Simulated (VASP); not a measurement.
# Which face does Rb expose?, part 2 of 4

Aim: compare the low-index faces of Rb at one level of theory.

VASP 6.6.1; PBE; plane waves and PAW (Rb_pv).

So far. Step 3 (The bulk reference, job self-consistent run, k-mesh …): The run ends at a pressure of -0.01 GPa.

## 4. Surface relaxation, 7 atoms, face Rb(110)

System of this step: Rb(110). The cell holds 7 atoms: 7 Rb. Its edges and angles: a = 5.674 Å, b = 4.914 Å, c = 39.073 Å, α = 90.0°, β = 90.0°, γ = 54.7°. It derives from Rb. 7 layers of bcc Rb, cut at this functional's lattice. Vacuum lies along c.

All atoms relax at the fixed cell.

File INCAR:

```
SYSTEM = Rb
PREC = Normal
ENCUT = 320
EDIFF = 1E-05
NELM = 120
ISMEAR = 1
SIGMA = 0.15
LREAL = .FALSE.
ALGO = Fast
GGA = PE
NBANDS = 31
LORBIT = 11
LWAVE = .FALSE.
LCHARG = .FALSE.
KPAR = 4
LASPH = .TRUE.
IBRION = 2
NSW = 40
ISIF = 2
EDIFFG = -0.03
POTIM = 0.4
MAXMIX = 40
```

File POSCAR:

```
Rb
1.0
    5.6740834000      0.0000000000      0.0000000000
    2.8370417000      4.0121828492      0.0000000000
    0.0000000000      0.0000000000     39.0730970949
Rb
7
Direct
    0.0000000000      0.0000000000      0.1919479300
    0.5000000000      0.0000000000      0.2946319500
    0.0000000000      0.0000000000      0.3973159800
    0.5000000000      0.0000000000      0.5000000000
    0.0000000000      0.0000000000      0.6026840200
    0.5000000000      0.0000000000      0.7053680500
    0.0000000000      0.0000000000      0.8080520700
```

File KPOINTS:

```
Automatic mesh
0
Gamma
8 8 1
0 0 0
```

Potentials, in the order of the species: Rb_pv (PBE family, release 64).

Started as:

```sh
$ mpirun -np 4 vasp_std
```

What it wrote:

```text
[banner, memory and clock lines left out]
running    4 mpi-ranks, on    1 nodes
 distrk:  each k-point on    1 cores,    4 groups
 distr:  one band on    1 cores,    1 groups

 POSCAR found type information on POSCAR Rb
 POSCAR found :  1 types and       7 ions
 LDA part: xc-table for (Slater+PW92), standard interpolation
 POSCAR, INCAR and KPOINTS ok, starting setup
 FFT: planning ... GRIDC
 FFT: planning ... GRID_SOFT
 FFT: planning ... GRID
 WAVECAR not read
 entering main loop
       N       E                     dE             d eps       ncg     rms          rms(c)
DAV:   1     0.851151830640E+02    0.85115E+02   -0.15080E+04  1862   0.750E+02
DAV:   2    -0.366200821371E+01   -0.88777E+02   -0.84242E+02  1471   0.141E+02
DAV:   3    -0.620573017865E+01   -0.25437E+01   -0.24459E+01  1631   0.172E+01
DAV:   4    -0.629196677367E+01   -0.86237E-01   -0.86037E-01  1713   0.240E+00
DAV:   5    -0.629437292514E+01   -0.24062E-02   -0.24056E-02  1696   0.319E-01    0.436E+00
RMM:   6    -0.648777931511E+01   -0.19341E+00   -0.33024E-01  1481   0.110E+00    0.299E+00
RMM:   7    -0.663794738178E+01   -0.15017E+00   -0.23310E-01  1402   0.114E+00    0.317E+00
RMM:   8    -0.617389222078E+01    0.46406E+00   -0.71452E-02  1428   0.819E-01    0.447E-01
RMM:   9    -0.617365135006E+01    0.24087E-03   -0.10509E-02  1479   0.323E-01    0.275E-01
RMM:  10    -0.617298593030E+01    0.66542E-03   -0.63526E-03  1410   0.288E-01    0.730E-02
RMM:  11    -0.617303405107E+01   -0.48121E-04   -0.97865E-04  1475   0.967E-02    0.433E-02
RMM:  12    -0.617320958750E+01   -0.17554E-03   -0.90286E-04  1446   0.858E-02    0.311E-02
RMM:  13    -0.617319198387E+01    0.17604E-04   -0.19070E-04  1162   0.321E-02    0.175E-02
RMM:  14    -0.617321451478E+01   -0.22531E-04   -0.23797E-04  1387   0.567E-02    0.198E-02
RMM:  15    -0.617317253755E+01    0.41977E-04   -0.50037E-05   969   0.196E-02    0.132E-02
RMM:  16    -0.617318514411E+01   -0.12607E-04   -0.25976E-05   948   0.131E-02    0.619E-03
RMM:  17    -0.617320652553E+01   -0.21381E-04   -0.22651E-05   905   0.158E-02    0.441E-03
RMM:  18    -0.617323643392E+01   -0.29908E-04   -0.11898E-05   725   0.992E-03    0.176E-03
RMM:  19    -0.617326025046E+01   -0.23817E-04   -0.80429E-06   578   0.700E-03    0.200E-03
RMM:  20    -0.617326348047E+01   -0.32300E-05   -0.82413E-07   332   0.373E-03
   1 F= -.61732635E+01 E0= -.61720078E+01  d E =-.617326E+01
 curvature:   0.00 expect dE= 0.000E+00 dE for cont linesearch  0.000E+00
 trial: gam= 0.00000 g(F)=  0.447E-05 g(S)=  0.000E+00 ort = 0.000E+00 (trialstep = 0.100E+01)
 search vector abs. value=  0.447E-05
 reached required accuracy - stopping structural energy minimisation
```

Wall time 78 s (4 MPI ranks of Intel Xeon Platinum 8259CL at 2.50GHz (Skylake/Cascade Lake), shared host); peak memory 1.9 GiB.

Parts of OUTCAR (step 4):

```text
  LATTYP: Found a base centered orthorhombic cell.
 ALAT       =     5.6740834000
 B/A-ratio  =     1.4142135624
 C/A-ratio  =     6.8862394752

 Subroutine GETGRP returns: Found  8 space group operations
 (whereof  8 operations were pure point group operations)

The static configuration has the point symmetry D_2h.

 Found     21 irreducible k-points:

   k-points           NKPTS =     21   k-points in BZ     NKDIM =     21   number of bands    NBANDS=     31

   dimension x,y,z NGX =    28 NGY =   24 NGZ =  180
   dimension x,y,z NGXF=    56 NGYF=   48 NGZF=  360

   ENCUT  =  320.0 eV  23.52 Ry    4.85 a.u.   8.28  7.17 56.99*2*pi/ulx,y,z

   NELECT =      49.0000    total number of electrons

 E-fermi :  -1.3585

 k-point     1 :       0.0000    0.0000    0.0000
  band No.  band energies     occupation
    ...
     24      -2.9480      2.00000
     25      -2.6403      2.00000
     26      -2.2651      2.00000
     27      -1.8402      2.00005
     28      -1.4117      1.56040
     29      -0.6393     -0.00000
     30      -0.4419     -0.00000
     31      -0.0155     -0.00000

 k-point     2 :       0.1250    0.0000    0.0000
  band No.  band energies     occupation
    ...
     23      -3.0326      2.00000
     24      -2.8152      2.00000
     25      -2.5104      2.00000
     26      -2.1377      2.00000
     27      -1.7139      2.00407
     28      -1.2822      0.25037
     29      -0.5827     -0.00000
     30      -0.3579     -0.00000
     31       0.0566     -0.00000

  Total       -0.3159770     -0.0138131     -0.0776353      0.0000000      0.0000000      0.0000000
  in kB       -0.5691303     -0.0248799     -0.1398348      0.0000000      0.0000000      0.0000000
  external PRESSURE =      -0.2446150 kB  Pullay stress =       0.0000000 kB

  energy-cutoff  :      320.00
  volume of cell :      889.52
      direct lattice vectors                 reciprocal lattice vectors
     5.674083400  0.000000000  0.000000000     0.176239919 -0.124620442  0.000000000
     2.837041700  4.012182849  0.000000000     0.000000000  0.249240884  0.000000000
     0.000000000  0.000000000 39.073097095     0.000000000  0.000000000  0.025593057

 POSITION                                       TOTAL-FORCE (eV/Angst)
 -----------------------------------------------------------------------------------
      0.00000      0.00000      7.50000         0.000000     -0.000000      0.006090
      2.83704      0.00000     11.51218        -0.000000      0.000000     -0.003561
      0.00000      0.00000     15.52437         0.000000      0.000000      0.002843
      2.83704      0.00000     19.53655         0.000000      0.000000      0.000000
      0.00000      0.00000     23.54873         0.000000      0.000000     -0.002843
      2.83704      0.00000     27.56091        -0.000000      0.000000      0.003561
      0.00000      0.00000     31.57310         0.000000      0.000000     -0.006090
 -----------------------------------------------------------------------------------
    total drift:                               -0.000000     -0.000000      0.000000

  FREE ENERGIE OF THE ION-ELECTRON SYSTEM (eV)
  ---------------------------------------------------
  free  energy   TOTEN  =        -6.1732634805 eV

  energy  without entropy=       -6.1694964447  energy(sigma->0) =       -6.17200780

 total charge
# of ion       s       p       d       tot
------------------------------------------
    1        0.152   5.931   0.009   6.092
    2        0.145   5.943   0.013   6.101
    3        0.145   5.944   0.012   6.102
    4        0.144   5.945   0.012   6.101
    5        0.145   5.944   0.012   6.102
    6        0.145   5.943   0.013   6.101
    7        0.152   5.931   0.009   6.092
--------------------------------------------------
tot          1.028  41.581   0.081  42.689

[... 1 part as in an earlier step ...]

[... 7 further parts left out ...]
```

CONTCAR:

```
Rb
   1.00000000000000
     5.6740833999999998    0.0000000000000000    0.0000000000000000
     2.8370416999999999    4.0121828492000002    0.0000000000000000
     0.0000000000000000    0.0000000000000000   39.0730970948999996
  Rb
     7
Direct
     0.0000000000000000    0.0000000000000000    0.1919479299999978
     0.5000000000000000    0.0000000000000000    0.2946319500000030
     0.0000000000000000    0.0000000000000000    0.3973159800000019
     0.5000000000000000    0.0000000000000000    0.5000000000000000
     0.0000000000000000    0.0000000000000000    0.6026840199999981
     0.5000000000000000    0.0000000000000000    0.7053680499999970
     0.0000000000000000    0.0000000000000000    0.8080520700000022
```

The run keeps the 8 symmetry operations of its start, so it cannot find a distortion of lower symmetry.

No atom moved by 0.005 Å in the relaxation.

Numbers from this step:

```
electronic cycles       : 20
electrons               : 49
free energy (TOTEN)     : -6.173 eV
energy at zero smearing : -6.172 eV
Fermi energy            : -1.359 eV
```

The start already met the threshold, so nothing moved, which says little where the restoring forces are soft.

## 5. Potential and states of the slab, 7 atoms, face Rb(110)

A static run writes the electrostatic potential without exchange and correlation (LVHAR), which is flat in the vacuum and gives the level to count from. The dipole correction cancels the field that unlike faces would set up across the vacuum.

File INCAR:

```
SYSTEM = Rb
PREC = Normal
ENCUT = 320
EDIFF = 1E-06
NELM = 120
ISMEAR = 1
SIGMA = 0.15
LREAL = .FALSE.
ALGO = Fast
GGA = PE
NBANDS = 31
LORBIT = 11
LWAVE = .FALSE.
LCHARG = .TRUE.
KPAR = 4
LASPH = .TRUE.
IDIPOL = 3
LDIPOL = .TRUE.
DIPOL = 0.5 0.5 0.5
LVHAR = .TRUE.
LVACPOTAV = .TRUE.
NEDOS = 1500
```

POSCAR is that of step 4.

KPOINTS is that of step 4.

Started as:

```sh
$ mpirun -np 4 vasp_std
```

What it wrote:

```text
[... set-up lines as in an earlier step ...]
 entering main loop
       N       E                     dE             d eps       ncg     rms          rms(c)
DAV:   1     0.851151830639E+02    0.85115E+02   -0.15080E+04  1862   0.750E+02
DAV:   2    -0.366200821375E+01   -0.88777E+02   -0.84242E+02  1471   0.141E+02
DAV:   3    -0.620573017835E+01   -0.25437E+01   -0.24459E+01  1631   0.172E+01
DAV:   4    -0.629196677366E+01   -0.86237E-01   -0.86037E-01  1713   0.240E+00
DAV:   5    -0.629437292520E+01   -0.24062E-02   -0.24056E-02  1696   0.319E-01    0.436E+00
RMM:   6    -0.648777853017E+01   -0.19341E+00   -0.33020E-01  1695   0.110E+00    0.299E+00
RMM:   7    -0.663611861739E+01   -0.14834E+00   -0.28691E-01  1656   0.115E+00    0.314E+00
RMM:   8    -0.617452180477E+01    0.46160E+00   -0.66554E-02  1603   0.819E-01    0.446E-01
RMM:   9    -0.617359194609E+01    0.92986E-03   -0.10317E-02  1683   0.324E-01    0.264E-01
RMM:  10    -0.617300959654E+01    0.58235E-03   -0.57341E-03  1613   0.279E-01    0.698E-02
RMM:  11    -0.617304457473E+01   -0.34978E-04   -0.90523E-04  1709   0.918E-02    0.413E-02
RMM:  12    -0.617319202873E+01   -0.14745E-03   -0.73843E-04  1652   0.742E-02    0.229E-02
RMM:  13    -0.617318919084E+01    0.28379E-05   -0.16784E-04  1677   0.293E-02    0.159E-02
RMM:  14    -0.617320300133E+01   -0.13810E-04   -0.11962E-04  1654   0.375E-02    0.127E-02
RMM:  15    -0.617316843654E+01    0.34565E-04   -0.41933E-05  1444   0.157E-02    0.939E-03
RMM:  16    -0.617318817282E+01   -0.19736E-04   -0.20158E-05  1365   0.984E-03    0.428E-03
RMM:  17    -0.617320827372E+01   -0.20101E-04   -0.11380E-05  1444   0.976E-03    0.338E-03
RMM:  18    -0.617324972240E+01   -0.41449E-04   -0.16066E-05  1506   0.111E-02    0.326E-03
RMM:  19    -0.617325971607E+01   -0.99937E-05   -0.29354E-06  1057   0.373E-03    0.146E-03
RMM:  20    -0.617326356359E+01   -0.38475E-05   -0.14351E-06   999   0.337E-03    0.832E-04
RMM:  21    -0.617326520189E+01   -0.16383E-05   -0.48709E-07   641   0.165E-03    0.192E-04
RMM:  22    -0.617326545690E+01   -0.25501E-06   -0.88071E-08   437   0.110E-03
 -----------------------------------------------------------------------------
|                                                                             |
|           W    W    AA    RRRRR   N    N  II  N    N   GGGG   !!!           |
|           W    W   A  A   R    R  NN   N  II  NN   N  G    G  !!!           |
|           W    W  A    A  R    R  N N  N  II  N N  N  G       !!!           |
|           W WW W  AAAAAA  RRRRR   N  N N  II  N  N N  G  GGG   !            |
|           WW  WW  A    A  R   R   N   NN  II  N   NN  G    G                |
|           W    W  A    A  R    R  N    N  II  N    N   GGGG   !!!           |
|                                                                             |
|     Did not find any points to average over, which means that no vacuum     |
|     field-free region was found. Please increase the size of  your cell     |
|     in the dimension of the dipole correction to obtain accurate            |
|     workfunction values.                                                    |
|                                                                             |
 -----------------------------------------------------------------------------

   1 F= -.61732655E+01 E0= -.61720112E+01  d E =-.376291E-02
```

Elapsed: 1.7 min, on 4 MPI ranks; peak memory 1.9 GiB; 6.8 min of CPU time.

From OUTCAR (step 5):

```text
   NELECT =      49.0000    total number of electrons

 dipolmoment           0.000000      0.000000      0.000000 electrons x Angstroem

 E-fermi :  -1.3585

 k-point     1 :       0.0000    0.0000    0.0000
  band No.  band energies     occupation
    ...
     24      -2.9480      2.00000
     25      -2.6403      2.00000
     26      -2.2651      2.00000
     27      -1.8402      2.00005
     28      -1.4117      1.56027
     29      -0.6393     -0.00000
     30      -0.4503     -0.00000
     31      -0.0174     -0.00000

  Total       -0.3159892     -0.0139307     -0.0778052      0.0000000      0.0000000      0.0000000
  in kB       -0.5691523     -0.0250916     -0.1401409      0.0000000      0.0000000      0.0000000
  external PRESSURE =      -0.2447950 kB  Pullay stress =       0.0000000 kB

 POSITION                                       TOTAL-FORCE (eV/Angst)
 -----------------------------------------------------------------------------------
      0.00000      0.00000      7.50000         0.000000      0.000000      0.004632
      2.83704      0.00000     11.51218         0.000000      0.000000     -0.003779
      0.00000      0.00000     15.52437         0.000000      0.000000      0.002639
      2.83704      0.00000     19.53655        -0.000000      0.000000      0.000000
      0.00000      0.00000     23.54873         0.000000      0.000000     -0.002639
      2.83704      0.00000     27.56091        -0.000000      0.000000      0.003779
      0.00000      0.00000     31.57310        -0.000000     -0.000000     -0.004632
 -----------------------------------------------------------------------------------
    total drift:                                0.000000      0.000000      0.000000

  FREE ENERGIE OF THE ION-ELECTRON SYSTEM (eV)
  ---------------------------------------------------
  free  energy   TOTEN  =        -6.1732654569 eV

  energy  without entropy=       -6.1695025516  energy(sigma->0) =       -6.17201116

 vacuum level on the upper side and lower side of the slab         0.852         0.852

[... 9 parts as in an earlier step ...]

[... 8 further parts left out ...]
```

Numbers from this step:

* electronic cycles: 22
* dipole moment: 0, 0, 0 e·Å
* vacuum levels: 0.852, 0.852 eV
* work functions of the upper and lower face: 2.211, 2.211 eV

The planar average of the electrostatic potential oscillates, so the rows of the table below give means over windows of 4.02 Å about each position, cut where the curve ends. Its maxima inside the range that stand out by 2 % of the span (Å: eV): 9.4: 1.82, 13.6: 1.81, 17.5: 1.82, 21.6: 1.82, 25.6: 1.81, 29.6: 1.82. Its minima: 7.1: 0.515, 11.5: 0.622, 15.5: 0.624, 19.5: 0.605, 23.6: 0.624, 27.6: 0.622, 32.0: 0.515.

Zero at the Fermi level. Planar average of the electrostatic potential against height; means over each step:

| height (Å) | planar average of the electrostatic potential (eV) |
| --- | --- |
| 2.01 | 2.22 |
| 6.03 | 1.24 |
| 10.05 | 1.08 |
| 14.07 | 1.08 |
| 18.09 | 1.07 |
| 22.11 | 1.08 |
| 26.13 | 1.08 |
| 30.15 | 1.05 |
| 34.17 | 1.70 |
| 38.19 | 2.23 |

Density of states in the PAW spheres, an atom over height of the layer and energy from the Fermi level.

Values in states/eV, 22 rows by 7 columns, each cell a mean:
```
0.235 0.211 0.211 0.216 0.211 0.211 0.235
0.222 0.250 0.248 0.252 0.248 0.250 0.222
0.169 0.154 0.153 0.157 0.153 0.154 0.169
0.133 0.132 0.138 0.131 0.138 0.132 0.133
0.093 0.092 0.092 0.090 0.092 0.092 0.093
0.045 0.066 0.059 0.064 0.059 0.066 0.045
0.007 0.016 0.018 0.018 0.018 0.016 0.007
0.000 0.000 0.000 0.000 0.000 0.000 0.000
0.000 0.000 0.000 0.000 0.000 0.000 0.000
0.000 0.000 0.000 0.000 0.000 0.000 0.000
0.000 0.000 0.000 0.000 0.000 0.000 0.000
0.000 0.000 0.000 0.000 0.000 0.000 0.000
0.000 0.000 0.000 0.000 0.000 0.000 0.000
0.000 0.000 0.000 0.000 0.000 0.000 0.000
0.000 0.000 0.000 0.000 0.000 0.000 0.000
0.000 0.000 0.000 0.000 0.000 0.000 0.000
0.000 0.000 0.000 0.000 0.000 0.000 0.000
0.000 0.000 0.000 0.000 0.000 0.000 0.000
0.000 0.000 0.000 0.000 0.000 0.000 0.000
0.000 0.000 0.000 0.000 0.000 0.000 0.000
0.000 0.000 0.000 0.000 0.000 0.000 0.000
0.000 0.000 0.000 0.000 0.000 0.000 0.000
```
Columns: height of the layer (Å) from 7.5 to 31.6; rows upwards: energy from the Fermi level (eV) from -7.9 to 0.5.

Valence density in the ca plane at fractional y = 0.000, with atoms of Rb within 0.2 Å of it. It is the smooth field of the valence electrons, not physical close to the nuclei.

Ten even steps from '0' (0.0 e/Å³) to '9' (1.7 e/Å³), each cell a mean:
```
00000148985200000000000000014798620000000000
00000025653100000000000000002465310000000000
00000001221000000000000000000122100000000000
00000000000000000000000000000000000000000000
00000000000000000012210000000000000000000000
10000000000000000256531000000000000000000000
10000000000000001479852000000000000000000000
20000000000000001589962000000000000000000000
10000000000000001368741000000000000000000000
00000000000000000134320000000000000000000000
00000000000000000001100000000000000000000000
00000000110000000000000000000011000000000000
00000013432000000000000000001343200000000000
00000136874100000000000000013687510000000000
00000158996200000000000000014899620000000000
```
Columns run along c (16.0 Å, from fractional 0.53 to 0.94 of the cell), rows up along a (5.7 Å). Atoms in or near the plane, at fractional coordinates: Rb at (0.60, 0.00), Rb at (0.71, 0.50), Rb at (0.81, 0.00).

The map of layer states is cut here 0.5 eV above the Fermi level, so it leaves out the states above that.

The vacuum level lies 2.21 eV above the Fermi level at the upper face; both faces agree, as the slab has next to no dipole.

The program warns that it found no field-free vacuum at its default tolerance, so these levels carry more doubt.

On this mesh the fine structure of the density of states is sampling noise, and high empty states may be cut by the number of bands.

(Continued in part 3 of 4.)

[Lines on the potential files, build, host, timing and source positions are cut from VASP's logs without a mark.]

[Logs are printed without paths, hosts, clocks, repeated set-up lines and the standing remarks that a program may print on its own settings, such as how far it seeks lower states.]

[Hosts, paths, dates, database ids (printed as entryN), source tags and the programs' standing remarks are cut or masked in the printed files.]

[Runs that stopped without an error message from VASP are left out.]

[In band tables of VASP the shares of atoms and orbitals are scaled to a sum of 1 inside the atoms' spheres.]
